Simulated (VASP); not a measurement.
Method: MS2 meta-GGA, VASP's PBE PAW potentials (set 64) (plane waves; VASP).

VASP input:

### POSCAR
```
MnO2
1.0
  4.3872415003   0.0000000000   0.0000000000
  0.0000000000   4.3872415003   0.0000000000
  0.0000000000   0.0000000000   2.8514969125
Mn O
2 4
Cart
  4.3872415003   4.3872415003   0.0000000000
  2.1936207502   2.1936207502   1.4257484563
  1.3329703401   1.3329703401   0.0000000000
  3.5265910902   0.8606504101   1.4257484563
  0.8606504101   3.5265910902   1.4257484563
  3.0542711602   3.0542711602   0.0000000000
```

### KPOINTS
```
Automatic mesh
0
Gamma
5 5 7
0 0 0
```

**INCAR**
```
ALGO  =  Normal
EDIFF  =  1E-6
EDIFFG  =  -0.02
ENCUT  =  520
IBRION  =  2
ISIF  =  3
ISMEAR  =  0
ISPIN  =  2
LASPH  =  .TRUE.
LCHARG  =  .FALSE.
LMAXMIX  =  4
LMIXTAU  =  .TRUE.
LORBIT  =  10
LREAL  =  .FALSE.
LWAVE  =  .FALSE.
MAGMOM  =  2.6 -2.6 -0.1 2*0.1 -0.1
METAGGA  =  MS2
NELM  =  100
NSW  =  60
PREC  =  Accurate
SIGMA  =  0.05
SYSTEM  =  MnO2
```

POTCAR, in this order: Mn_pv O (PBE.64 set). Program: vasp_std.

Question: Predict the energy per atom (σ→0).

Answer: 
```json
{
  "energy per atom (σ→0)": "-11.019 eV/atom"
}
```

### OSZICAR
```
...
DAV:   2    -0.661134714679E+02    0.11383E-02   -0.10580E-02  2976   0.145E+00    0.361E-01
DAV:   3    -0.661131652994E+02    0.30617E-03   -0.21164E-03  3390   0.656E-01    0.134E-01
DAV:   4    -0.661129933086E+02    0.17199E-03   -0.83761E-04  3066   0.213E-01    0.676E-02
DAV:   5    -0.661129768125E+02    0.16496E-04   -0.68257E-05  3788   0.107E-01    0.325E-02
DAV:   6    -0.661130314201E+02   -0.54608E-04   -0.71890E-05  2964   0.628E-02    0.161E-02
DAV:   7    -0.661130155110E+02    0.15909E-04   -0.10626E-05  3226   0.296E-02    0.747E-03
DAV:   8    -0.661130146246E+02    0.88637E-06   -0.11963E-06  1452   0.769E-03
   5 F= -.66113015E+02 E0= -.66113015E+02  d E =-.356502E-04  mag=    -0.0000
```

The compound is MnO2 in the rutile structure, with the two Mn moments set antiparallel. This run relaxes it. Symmetry was kept, so distortions that lower it aren't found. The start is the result of an earlier pass.
